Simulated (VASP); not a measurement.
VASP runs on CuZn (CsCl type) share one base input (PBE GGA, plane waves, VASP's PBE PAW potentials (set 64)) and change the settings named in each case.

File POSCAR:
```
CuZn
1
    2.9426450000     0.0000000000     0.0000000000
    0.0000000000     3.0217000000     0.0000000000
    0.0000000000     0.0000000000     2.8630930000
Zn Cu
1 1
Direct
  0.5000000000   0.5000000000   0.5000000000
  0.0282090000   0.0000000000   0.0000000000
```

**INCAR**
```
SYSTEM = CuZn
PREC = Accurate
ENCUT = 400
EDIFF = 1E-6
NELM = 100
ALGO = Normal
LREAL = .FALSE.
LASPH = .TRUE.
ISMEAR = 1
SIGMA = 0.1
GGA = PE
LMAXMIX = 4
LWAVE = .FALSE.
LCHARG = .FALSE.
ISIF = 2
```

File KPOINTS:
```
kpoints
0
gamma
 11 11 11
0 0 0
```

POTCAR, in this order: Zn Cu (PBE.64 set). Program: vasp_std.

```tsv
change	E(σ→0) (eV/atom)	pressure (GPa)	largest force (eV/Å)	−TS (eV)
base run	-2.4938	2.75	0.404	0.0000
LDAU = .TRUE., LDAUJ = 0 0, LDAUL = 2 2, LDAUTYPE = 2, LDAUU = 1.0 1.0	-2.2547	2.23	0.391	0.0001
LDAU = .TRUE., LDAUJ = 0 0, LDAUL = 2 2, LDAUTYPE = 2, LDAUU = 2.0 2.0	-2.0265	…	…	…
LDAU = .TRUE., LDAUJ = 0 0, LDAUL = 2 2, LDAUTYPE = 2, LDAUU = 3.0 3.0	-1.8092	1.04	0.364	0.0003
LDAU = .TRUE., LDAUJ = 0 0, LDAUL = 2 2, LDAUTYPE = 2, LDAUU = 4.0 4.0	-1.6028	0.33	0.350	0.0004
LDAU = .TRUE., LDAUJ = 0 0, LDAUL = 2 2, LDAUTYPE = 2, LDAUU = 5.0 5.0	-1.4072	-0.33	0.336	0.0004
LDAU = .TRUE., LDAUJ = 0 0, LDAUL = 2 2, LDAUTYPE = 2, LDAUU = 6.0 6.0	-1.2224	-1.00	0.322	0.0003
LDAU = .TRUE., LDAUJ = 0 0, LDAUL = 2 2, LDAUTYPE = 2, LDAUU = 8.0 8.0	-0.8851	-2.42	0.294	-0.0002
LDAU = .TRUE., LDAUJ = 0 0, LDAUL = 2 2, LDAUTYPE = 2, LDAUU = 5.0 5.0, LMAXMIX = 2	-1.4072	-0.34	0.336	0.0004
```

Question: Some entries are withheld; supply them.

Answer: 
- LDAU = .TRUE., LDAUJ = 0 0, LDAUL = 2 2, LDAUTYPE = 2, LDAUU = 2.0 2.0, pressure (GPa): 1.64
- LDAU = .TRUE., LDAUJ = 0 0, LDAUL = 2 2, LDAUTYPE = 2, LDAUU = 2.0 2.0, largest force (eV/Å): 0.377
- LDAU = .TRUE., LDAUJ = 0 0, LDAUL = 2 2, LDAUTYPE = 2, LDAUU = 2.0 2.0, −TS (eV): 0.0002

Energies of different potentials or functionals have different zeros.

Left out are runs that ran out of time, are held back, or changed the cell or the kind of run, fixed moments of cells without a moment, rows past the twelfth, gaps on odd meshes, pressures of charged cells and columns that move by less than the noise.

The compound is CuZn in the CsCl type structure. The cell was not relaxed at this level, it is distorted from the ideal structure. The electron count is odd and the run is not spin-polarised, which forces a metal.
